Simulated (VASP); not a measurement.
Take Mg3Sb2 (a-la2o3), without spin-orbit terms, in VASP with PAW potentials, and its band gap.

**Question.** One run gives 0.16 eV. Which level is it?
A. SCAN (own cell)
B. r2SCAN (own cell)
C. PBEsol (own cell)

**Answer.** C, PBEsol (own cell).  The others give 0.44 (SCAN (own cell)), 0.56 (r2SCAN (own cell)).

Only levels that ran to the end are used. Left out are those held back, those with too coarse a band path, GW runs whose mesh misses a band edge, hybrids' fits of cells that aren't cubic and levels without matching references; a question may draw on a part of the rest.

The compound is Mg3Sb2 in the a-la2o3 structure.
